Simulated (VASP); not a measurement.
# How SCF solver and plane-wave cutoff change a VASP run on BaZrO3, part 2 of 3

How sensitive are energy and pressure of BaZrO3 to the SCF solver and plane-wave cutoff? The series runs use LDA. The start is a cell from a database of measured crystal structures.

VASP 6.6.1; LDA; plane waves and PAW (Ba_sv, Zr_sv, O).

So far. Step 4 (SCF solver: ALGO = VeryFast): Against the first of the series the energy stays within 0.01 meV an atom; the pressure moves by -0.01 GPa, after 44 cycles in 15 s. Step 5 (SCF solver: ALGO = All): Against the first of the series the energy stays within 0.01 meV an atom; the pressure moves by +0.01 GPa, after 26 cycles in 9.6 s.

## Step 6: SCF solver: ALGO = Damped

INCAR

```
SYSTEM = BaZrO3
PREC = Accurate
ENCUT = 520
EDIFF = 1E-06
NELM = 100
ISMEAR = -1
SIGMA = 0.05
LREAL = .FALSE.
ALGO = Damped
GGA = CA
NBANDS = 26
LASPH = .TRUE.
LORBIT = 11
LWAVE = .FALSE.
LCHARG = .FALSE.
KPAR = 4
ISIF = 2
```

POSCAR

```
BaZrO3
1.0
    4.1913400000      0.0000000000      0.0000000000
    0.0000000000      4.1913400000      0.0000000000
    0.0000000000      0.0000000000      4.1913400000
Ba Zr O
1 1 3
Direct
    0.0000000000      0.0000000000      0.0000000000
    0.5000000000      0.5000000000      0.5000000000
    0.0000000000      0.5000000000      0.5000000000
    0.5000000000      0.0000000000      0.5000000000
    0.5000000000      0.5000000000      0.0000000000
```

KPOINTS

```
Automatic mesh
0
Gamma
5 5 5
0 0 0
```

PAW data sets: Ba_sv, Zr_sv and O (PBE family, release 64).

The run is started by

```sh
> mpirun -np 4 vasp_std
```

What it wrote:

```text
[... set-up lines as in an earlier step ...]
 entering main loop
       N       E                     dE             d eps       ncg     rms           ort
DAV:   1     0.466993707142E+03    0.46699E+03   -0.21501E+04   260   0.157E+03
DAV:   2     0.347397955767E+02   -0.43225E+03   -0.41866E+03   260   0.438E+02
DAV:   3    -0.367175102978E+02   -0.71457E+02   -0.69684E+02   260   0.169E+02
DAV:   4    -0.491751601267E+02   -0.12458E+02   -0.12372E+02   260   0.728E+01
[...]
DMP:  98    -0.458905323203E+02   -0.32049E-04   -0.31321E-04   260   0.480E-04   0.794E-04
DMP:  99    -0.458905633562E+02   -0.31036E-04   -0.30368E-04   260   0.466E-04   0.769E-04
DMP: 100    -0.458905934458E+02   -0.30090E-04   -0.29417E-04   260   0.451E-04   0.745E-04
 final diagonalization occupied
 -----------------------------------------------------------------------------
|                                                                             |
|           W    W    AA    RRRRR   N    N  II  N    N   GGGG   !!!           |
|           W    W   A  A   R    R  NN   N  II  NN   N  G    G  !!!           |
|           W    W  A    A  R    R  N N  N  II  N N  N  G       !!!           |
|           W WW W  AAAAAA  RRRRR   N  N N  II  N  N N  G  GGG   !            |
|           WW  WW  A    A  R   R   N   NN  II  N   NN  G    G                |
|           W    W  A    A  R    R  N    N  II  N    N   GGGG   !!!           |
|                                                                             |
|     The electronic self-consistency was not achieved in the given           |
|     number of steps (NELM). The forces and other quantities evaluated       |
|     might not be reliable so examine the results carefully. If you find     |
|     spurious results, we suggest increasing NELM, if you were close to      |
|     convergence or switching to a different ALGO or adjusting the           |
|     density mixing parameters otherwise.                                    |
|                                                                             |
 -----------------------------------------------------------------------------

   1 F= -.45890593E+02 E0= -.45890593E+02  d E =-.765710E-10
```

Run time: 26 s. Hardware: 4 MPI ranks of Intel Xeon Platinum 8259CL at 2.50GHz (Skylake/Cascade Lake), shared host; peak memory 0.67 GiB.

OUTCAR, selected parts (step 6):

```text
 k-point     1 :       0.0000    0.0000    0.0000
  band No.  band energies     occupation
    ...
     16       2.4201      2.00000
     17       2.4202      2.00000
     18       3.2081      2.00000
     19       3.2081      2.00000
     20       3.2081      2.00000
     21       6.4910      0.00000
     22       6.4910      0.00000
     23       6.5139      0.00000
     24       7.9366      0.00000
     25       8.0123      0.00000
    ...

  Total       -1.7259952     -1.7259952     -1.7259952      0.0000000      0.0000000      0.0000000
  in kB      -37.5570516    -37.5570516    -37.5570516      0.0000000      0.0000000      0.0000000
  external PRESSURE =     -37.5570516 kB  Pullay stress =       0.0000000 kB

  FREE ENERGIE OF THE ION-ELECTRON SYSTEM (eV)
  ---------------------------------------------------
  free  energy   TOTEN  =       -45.8905934458 eV

  energy  without entropy=      -45.8905934458  energy(sigma->0) =      -45.89059345

[... 9 parts as in an earlier step ...]

[... 11 further parts left out ...]
[key lines of the parts left out:]
E-fermi :   4.4315
```

The electronic loop ended without reaching EDIFF, so its numbers are not used.

## Step 7: SCF solver: AMIX = 0.1, BMIX = 0.01

Changes to INCAR since step 6:

```diff
@@ -8,3 +8,3 @@
 LREAL = .FALSE.
-ALGO = Damped
+ALGO = Normal
 GGA = CA
@@ -17 +17,3 @@
 ISIF = 2
+AMIX = 0.1
+BMIX = 0.01
```

POSCAR is that of step 6.

KPOINTS is that of step 6.

The run is started by

```sh
> mpirun -np 4 vasp_std
```

What it wrote:

```text
[... set-up lines as in an earlier step ...]
 entering main loop
       N       E                     dE             d eps       ncg     rms          rms(c)
[... 5 cycles as in an earlier step ...]
DAV:   6    -0.492771084365E+02    0.36731E+01   -0.29118E+00   632   0.113E+01    0.248E+01
DAV:   7    -0.460862936219E+02    0.31908E+01   -0.20859E+01   598   0.270E+01    0.125E+01
DAV:   8    -0.465941352693E+02   -0.50784E+00   -0.75733E+00   566   0.159E+01    0.121E+01
DAV:   9    -0.458820670370E+02    0.71207E+00   -0.25057E+00   578   0.990E+00    0.118E+00
[...]
DAV:  17    -0.458913973579E+02    0.18979E-03   -0.58312E-04   638   0.148E-01    0.444E-02
DAV:  18    -0.458913927001E+02    0.46578E-05   -0.70000E-05   828   0.489E-02    0.209E-02
DAV:  19    -0.458913927440E+02   -0.43939E-07   -0.96317E-07   404   0.638E-03
   1 F= -.45891393E+02 E0= -.45891393E+02  d E =-.154315E-10
```

Run time: 7 s. Hardware: 4 MPI ranks; peak memory 0.64 GiB.

From OUTCAR (step 7):

```text
  Total       -1.6867673     -1.6867673     -1.6867673      0.0000000      0.0000000      0.0000000
  in kB      -36.7034665    -36.7034665    -36.7034665      0.0000000      0.0000000      0.0000000
  external PRESSURE =     -36.7034665 kB  Pullay stress =       0.0000000 kB

  FREE ENERGIE OF THE ION-ELECTRON SYSTEM (eV)
  ---------------------------------------------------
  free  energy   TOTEN  =       -45.8913927440 eV

  energy  without entropy=      -45.8913927440  energy(sigma->0) =      -45.89139274

[... 3 parts as in an earlier step ...]

[... 1 further part left out ...]
[key lines of the parts left out:]
E-fermi :   4.5134
```

Against the first of the series the energy stays within 0.01 meV an atom; the pressure moves by -0.03 GPa, after 19 cycles in 7 s.

## Step 8: SCF solver: AMIX = 0.8

Changes to INCAR since step 7:

```diff
@@ -17,3 +17,2 @@
 ISIF = 2
-AMIX = 0.1
-BMIX = 0.01
+AMIX = 0.8
```

POSCAR is that of step 7.

KPOINTS is that of step 7.

The run is started by

```sh
> mpirun -np 4 vasp_std
```

What it wrote:

```text
[... set-up lines as in an earlier step ...]
 entering main loop
       N       E                     dE             d eps       ncg     rms          rms(c)
[... 5 cycles as in an earlier step ...]
DAV:   6    -0.582777456519E+02   -0.53275E+01   -0.16949E+02   604   0.781E+01    0.274E+01
DAV:   7    -0.462768357066E+02    0.12001E+02   -0.97694E+01   556   0.539E+01    0.113E+01
DAV:   8    -0.459326071612E+02    0.34423E+00   -0.46140E+00   564   0.151E+01    0.271E+00
DAV:   9    -0.458898637281E+02    0.42743E-01   -0.53483E-01   722   0.401E+00    0.117E+00
[...]
DAV:  14    -0.458913890417E+02   -0.56302E-05   -0.58965E-06   790   0.133E-02    0.878E-03
DAV:  15    -0.458913919424E+02   -0.29007E-05   -0.21821E-06   508   0.862E-03    0.332E-03
DAV:  16    -0.458913920760E+02   -0.13359E-06   -0.32471E-07   302   0.374E-03
   1 F= -.45891392E+02 E0= -.45891392E+02  d E =-.150985E-10
```

Run time: 6.2 s. Hardware: 4 MPI ranks; peak memory 0.65 GiB; 23 s of CPU time.

Parts of OUTCAR (step 8):

```text
  Total       -1.6742168     -1.6742168     -1.6742168      0.0000000      0.0000000     -0.0000000
  in kB      -36.4303723    -36.4303723    -36.4303723      0.0000000      0.0000000     -0.0000000
  external PRESSURE =     -36.4303723 kB  Pullay stress =       0.0000000 kB

  FREE ENERGIE OF THE ION-ELECTRON SYSTEM (eV)
  ---------------------------------------------------
  free  energy   TOTEN  =       -45.8913920760 eV

  energy  without entropy=      -45.8913920760  energy(sigma->0) =      -45.89139208

[... 3 parts as in an earlier step ...]

[... 1 further part left out ...]
[key lines of the parts left out:]
E-fermi :   4.5138
```

Against the first of the series the energy stays within 0.01 meV an atom and the pressure within 0.01 GPa, after 16 cycles in 6.2 s.

## Step 9: SCF solver: IMIX = 1, AMIX = 0.2

Changes to INCAR since step 8:

```diff
@@ -17,2 +17,3 @@
 ISIF = 2
-AMIX = 0.8
+IMIX = 1
+AMIX = 0.2
```

POSCAR is that of step 8.

KPOINTS is that of step 8.

The run is started by

```sh
> mpirun -np 4 vasp_std
```

What it wrote:

```text
[... set-up lines as in an earlier step ...]
 entering main loop
       N       E                     dE             d eps       ncg     rms          rms(c)
[... 5 cycles as in an earlier step ...]
DAV:   6    -0.474508442755E+02    0.54994E+01   -0.91108E+00   618   0.195E+01    0.209E+01
DAV:   7    -0.463244775637E+02    0.11264E+01   -0.30480E+00   754   0.941E+00    0.155E+01
DAV:   8    -0.460829403957E+02    0.24154E+00   -0.45158E-01   758   0.377E+00    0.117E+01
DAV:   9    -0.459930193787E+02    0.89921E-01   -0.67509E-02   744   0.168E+00    0.894E+00
[...]
DAV:  28    -0.458913945427E+02    0.23523E-05   -0.19934E-06   424   0.115E-02    0.864E-02
DAV:  29    -0.458913932650E+02    0.12777E-05   -0.12178E-06   342   0.928E-03    0.686E-02
DAV:  30    -0.458913925904E+02    0.67455E-06   -0.92284E-07   346   0.770E-03
   1 F= -.45891393E+02 E0= -.45891393E+02  d E =-.147423E-10
```

It took 11 s on 4 MPI ranks; peak memory 0.61 GiB.

From OUTCAR (step 9):

```text
  Total       -1.6819049     -1.6819049     -1.6819049     -0.0000000     -0.0000000      0.0000000
  in kB      -36.5976616    -36.5976616    -36.5976616     -0.0000000     -0.0000000      0.0000000
  external PRESSURE =     -36.5976616 kB  Pullay stress =       0.0000000 kB

  FREE ENERGIE OF THE ION-ELECTRON SYSTEM (eV)
  ---------------------------------------------------
  free  energy   TOTEN  =       -45.8913925904 eV

  energy  without entropy=      -45.8913925904  energy(sigma->0) =      -45.89139259

[... 3 parts as in an earlier step ...]

[... 1 further part left out ...]
[key lines of the parts left out:]
E-fermi :   4.5138
```

Against the first of the series the energy stays within 0.01 meV an atom; the pressure moves by -0.02 GPa, after 30 cycles in 11 s.

## Step 10: The SCF solver series as a table

This step: convergence of LDA results with the solver; plane waves and PAW (VASP 6.6.1).

Derived from the runs above.

Differences are taken from the run with ALGO = Normal. Results of the series, by row:

```tsv
setting	status	energy less the reference (meV/atom)	pressure (GPa)	gap (eV)	SCF cycles	wall time (s)
ALGO = Normal	converged	0	-3.64	3.178	14	5.4
ALGO = Fast	converged	6.22e-4	-3.64	3.177	35	12.6
ALGO = VeryFast	converged	1.96e-4	-3.647	3.177	44	15
ALGO = All	converged	2.64e-4	-3.635	3.177	26	9.6
ALGO = Damped	not_converged	-	-	-	-	26
AMIX = 0.1, BMIX = 0.01	converged	-1.08e-4	-3.67	3.176	19	7
AMIX = 0.8	converged	2.40e-5	-3.643	3.177	16	6.2
IMIX = 1, AMIX = 0.2	converged	-7.80e-5	-3.66	3.177	30	10.6
```

## Step 11: Plane-wave cutoff: ENCUT = 240

This step: LDA; plane waves and PAW (Ba_sv, Zr_sv, O) (VASP 6.6.1).

The basis grows with ENCUT, and energy and stress both move with it.

Changes to INCAR since step 9:

```diff
@@ -2,3 +2,3 @@
 PREC = Accurate
-ENCUT = 520
+ENCUT = 240
 EDIFF = 1E-06
@@ -17,3 +17 @@
 ISIF = 2
-IMIX = 1
-AMIX = 0.2
```

POSCAR is that of step 9.

KPOINTS is that of step 9.

The run is started by

```sh
> mpirun -np 4 vasp_std
```

What it wrote:

```text
[... set-up lines as in an earlier step ...]
 entering main loop
       N       E                     dE             d eps       ncg     rms          rms(c)
DAV:   1     0.170573346655E+03    0.17057E+03   -0.14561E+04   552   0.839E+02
DAV:   2    -0.390576623469E+02   -0.20963E+03   -0.20451E+03   644   0.261E+02
DAV:   3    -0.509061754414E+02   -0.11849E+02   -0.11828E+02   874   0.553E+01
DAV:   4    -0.510447525672E+02   -0.13858E+00   -0.13842E+00   702   0.511E+00
DAV:   5    -0.510472528164E+02   -0.25002E-02   -0.24998E-02   720   0.522E-01    0.308E+01
DAV:   6    -0.469839437468E+02    0.40633E+01   -0.13087E+01   628   0.235E+01    0.150E+01
DAV:   7    -0.465785902724E+02    0.40535E+00   -0.12940E+00   798   0.614E+00    0.630E+00
DAV:   8    -0.464802530487E+02    0.98337E-01   -0.15683E-01   604   0.277E+00    0.631E-01
DAV:   9    -0.464775270482E+02    0.27260E-02   -0.23985E-02   748   0.806E-01    0.350E-01
DAV:  10    -0.464768574543E+02    0.66959E-03   -0.50114E-03   750   0.535E-01    0.994E-02
DAV:  11    -0.464768330317E+02    0.24423E-04   -0.47731E-04   638   0.164E-01    0.413E-02
DAV:  12    -0.464768212625E+02    0.11769E-04   -0.11349E-04   632   0.716E-02    0.152E-02
DAV:  13    -0.464768200562E+02    0.12063E-05   -0.12963E-05   686   0.206E-02    0.509E-03
DAV:  14    -0.464768201156E+02   -0.59411E-07   -0.40140E-07   316   0.383E-03
   1 F= -.46476820E+02 E0= -.46476820E+02  d E =-.689774E-10
```

It took 3.2 s on 4 MPI ranks; peak memory 0.47 GiB; 11 s of CPU time.

From OUTCAR (step 11):

```text
   ENCUT  =  240.0 eV  17.64 Ry    4.20 a.u.   5.29  5.29  5.29*2*pi/ulx,y,z

   NELECT =      40.0000    total number of electrons

 E-fermi :   4.3581

 k-point     1 :       0.0000    0.0000    0.0000
  band No.  band energies     occupation
    ...
     16       2.4165      2.00000
     17       2.4165      2.00000
     18       2.9634      2.00000
     19       2.9634      2.00000
     20       2.9634      2.00000
     21       6.5153      0.00000
     22       6.5153      0.00000
     23       6.5153      0.00000
     24       7.9475      0.00000
     25       7.9475      0.00000
    ...

  Total      -37.9501934    -37.9501934    -37.9501934      0.0000000      0.0000000     -0.0000000
  in kB     -825.7829262   -825.7829262   -825.7829262      0.0000000      0.0000000     -0.0000000
  external PRESSURE =    -825.7829262 kB  Pullay stress =       0.0000000 kB

  FREE ENERGIE OF THE ION-ELECTRON SYSTEM (eV)
  ---------------------------------------------------
  free  energy   TOTEN  =       -46.4768201156 eV

  energy  without entropy=      -46.4768201155  energy(sigma->0) =      -46.47682012

[... 6 parts as in an earlier step ...]

[... 11 further parts left out ...]
```

This step gave:

```
electronic steps               : 14
free energy (TOTEN)            : -46.48 eV
Fermi energy                   : 4.358 eV
pressure                       : -82.58 GPa
gap on the k-mesh              : 3.249 eV
least direct gap on the k-mesh : 3.552 eV
```

The series starts at -9.2954 eV an atom and -82.58 GPa, after 14 cycles in 3.2 s.

## Step 12: Plane-wave cutoff: ENCUT = 300

Changes to INCAR since step 11:

```diff
@@ -2,3 +2,3 @@
 PREC = Accurate
-ENCUT = 240
+ENCUT = 300
 EDIFF = 1E-06
```

POSCAR is that of step 11.

KPOINTS is that of step 11.

The run is started by

```sh
> mpirun -np 4 vasp_std
```

What it wrote:

```text
[... set-up lines as in an earlier step ...]
 entering main loop
       N       E                     dE             d eps       ncg     rms          rms(c)
DAV:   1     0.215609985983E+03    0.21561E+03   -0.16533E+04   520   0.991E+02
DAV:   2    -0.371717876973E+02   -0.25278E+03   -0.24779E+03   642   0.295E+02
DAV:   3    -0.518271671455E+02   -0.14655E+02   -0.14625E+02   832   0.662E+01
DAV:   4    -0.521298568961E+02   -0.30269E+00   -0.30247E+00   702   0.770E+00
[...]
DAV:  12    -0.461195983160E+02    0.12809E-05   -0.95909E-05   636   0.658E-02    0.208E-02
DAV:  13    -0.461195963435E+02    0.19724E-05   -0.10623E-05   716   0.212E-02    0.193E-03
DAV:  14    -0.461195964338E+02   -0.90236E-07   -0.57339E-07   336   0.589E-03
   1 F= -.46119596E+02 E0= -.46119596E+02  d E =-.454725E-11
```

The job ended after 3 s (4 MPI ranks; peak memory 0.48 GiB; 10 s of CPU time).

OUTCAR, selected parts (step 12):

```text
  Total      -16.4832938    -16.4832938    -16.4832938      0.0000000     -0.0000000     -0.0000000
  in kB     -358.6707047   -358.6707047   -358.6707047      0.0000000     -0.0000000     -0.0000000
  external PRESSURE =    -358.6707047 kB  Pullay stress =       0.0000000 kB

  FREE ENERGIE OF THE ION-ELECTRON SYSTEM (eV)
  ---------------------------------------------------
  free  energy   TOTEN  =       -46.1195964338 eV

  energy  without entropy=      -46.1195964338  energy(sigma->0) =      -46.11959643

[... 2 parts as in an earlier step ...]

[... 2 further parts left out ...]
[key lines of the parts left out:]
E-fermi :   4.5395
```

Against the run before the energy moves by +71.44 meV an atom and the pressure by +46.71 GPa, after 14 cycles in 3 s.

## Step 13: Plane-wave cutoff: ENCUT = 360

Changes to INCAR since step 12:

```diff
@@ -2,3 +2,3 @@
 PREC = Accurate
-ENCUT = 300
+ENCUT = 360
 EDIFF = 1E-06
```

POSCAR is that of step 12.

KPOINTS is that of step 12.

The run is started by

```sh
> mpirun -np 4 vasp_std
```

What it wrote:

```text
[... set-up lines as in an earlier step ...]
 entering main loop
       N       E                     dE             d eps       ncg     rms          rms(c)
DAV:   1     0.258327120264E+03    0.25833E+03   -0.18052E+04   520   0.114E+03
DAV:   2    -0.353064381269E+02   -0.29363E+03   -0.28510E+03   680   0.320E+02
DAV:   3    -0.521651035839E+02   -0.16859E+02   -0.16811E+02   770   0.741E+01
DAV:   4    -0.526691660648E+02   -0.50406E+00   -0.50373E+00   742   0.977E+00
[...]
DAV:  12    -0.459367747830E+02   -0.11670E-05   -0.10901E-04   668   0.676E-02    0.222E-02
DAV:  13    -0.459367727674E+02    0.20156E-05   -0.88844E-06   662   0.195E-02    0.315E-03
DAV:  14    -0.459367727831E+02   -0.15733E-07   -0.76319E-07   336   0.745E-03
   1 F= -.45936773E+02 E0= -.45936773E+02  d E =-.899904E-11
```

Run time: 4.6 s. Hardware: 4 MPI ranks; peak memory 0.53 GiB.

From OUTCAR (step 13):

```text
  Total       -6.6709172     -6.6709172     -6.6709172      0.0000000     -0.0000000      0.0000000
  in kB     -145.1568227   -145.1568227   -145.1568227      0.0000000     -0.0000000      0.0000000
  external PRESSURE =    -145.1568227 kB  Pullay stress =       0.0000000 kB

 POSITION                                       TOTAL-FORCE (eV/Angst)
 -----------------------------------------------------------------------------------
      0.00000      0.00000      0.00000         0.000000      0.000000      0.000000
      2.09567      2.09567      2.09567         0.000000      0.000000      0.000000
      0.00000      2.09567      2.09567         0.000000      0.000000      0.000000
      2.09567      0.00000      2.09567         0.000000      0.000000      0.000000
      2.09567      2.09567      0.00000         0.000000      0.000000      0.000000
 -----------------------------------------------------------------------------------
    total drift:                                0.000000      0.000000      0.000000

  FREE ENERGIE OF THE ION-ELECTRON SYSTEM (eV)
  ---------------------------------------------------
  free  energy   TOTEN  =       -45.9367727831 eV

  energy  without entropy=      -45.9367727831  energy(sigma->0) =      -45.93677278

[... 1 part as in an earlier step ...]

[... 2 further parts left out ...]
[key lines of the parts left out:]
E-fermi :   4.5184
```

Against the run before the energy moves by +36.56 meV an atom and the pressure by +21.35 GPa, after 14 cycles in 4.6 s.

## Step 14: Plane-wave cutoff: ENCUT = 400

Changes to INCAR since step 13:

```diff
@@ -2,3 +2,3 @@
 PREC = Accurate
-ENCUT = 360
+ENCUT = 400
 EDIFF = 1E-06
```

POSCAR is that of step 13.

KPOINTS is that of step 13.

The run is started by

```sh
> mpirun -np 4 vasp_std
```

What it wrote:

```text
[... set-up lines as in an earlier step ...]
 entering main loop
       N       E                     dE             d eps       ncg     rms          rms(c)
DAV:   1     0.257948025843E+03    0.25795E+03   -0.19168E+04   520   0.123E+03
DAV:   2    -0.354340909871E+02   -0.29338E+03   -0.28707E+03   670   0.326E+02
DAV:   3    -0.523576560393E+02   -0.16924E+02   -0.16886E+02   814   0.763E+01
DAV:   4    -0.528288356278E+02   -0.47118E+00   -0.47072E+00   718   0.989E+00
[...]
DAV:  12    -0.459034132371E+02   -0.66304E-06   -0.10167E-04   706   0.679E-02    0.238E-02
DAV:  13    -0.459034106138E+02    0.26233E-05   -0.99425E-06   626   0.209E-02    0.244E-03
DAV:  14    -0.459034106812E+02   -0.67348E-07   -0.72338E-07   354   0.710E-03
   1 F= -.45903411E+02 E0= -.45903411E+02  d E =-.114914E-10
```

It took 5 s on 4 MPI ranks; peak memory 0.54 GiB; 18 s of CPU time.

Parts of OUTCAR (step 14):

```text
  Total       -3.8296492     -3.8296492     -3.8296492      0.0000000     -0.0000000      0.0000000
  in kB      -83.3318270    -83.3318270    -83.3318270      0.0000000     -0.0000000      0.0000000
  external PRESSURE =     -83.3318270 kB  Pullay stress =       0.0000000 kB

  FREE ENERGIE OF THE ION-ELECTRON SYSTEM (eV)
  ---------------------------------------------------
  free  energy   TOTEN  =       -45.9034106812 eV

  energy  without entropy=      -45.9034106812  energy(sigma->0) =      -45.90341068

[... 2 parts as in an earlier step ...]

[... 2 further parts left out ...]
[key lines of the parts left out:]
E-fermi :   4.5166
```

Against the run before the energy moves by +6.67 meV an atom and the pressure by +6.18 GPa, after 14 cycles in 5 s.

(Continued in part 3 of 3.)

[Lines on the potential files, build, host, timing and source positions are cut from VASP's logs without a mark.]

[Logs are printed without paths, hosts, clocks, repeated set-up lines and the standing remarks that a program may print on its own settings, such as how far it seeks lower states.]

[Hosts, paths, dates, database ids (printed as entryN), source tags and the programs' standing remarks are cut or masked in the printed files.]

[A measured line is paired with the nearest computed mode of its activity, which favours agreement.]

[In band tables of VASP the shares of atoms and orbitals are scaled to a sum of 1 inside the atoms' spheres.]
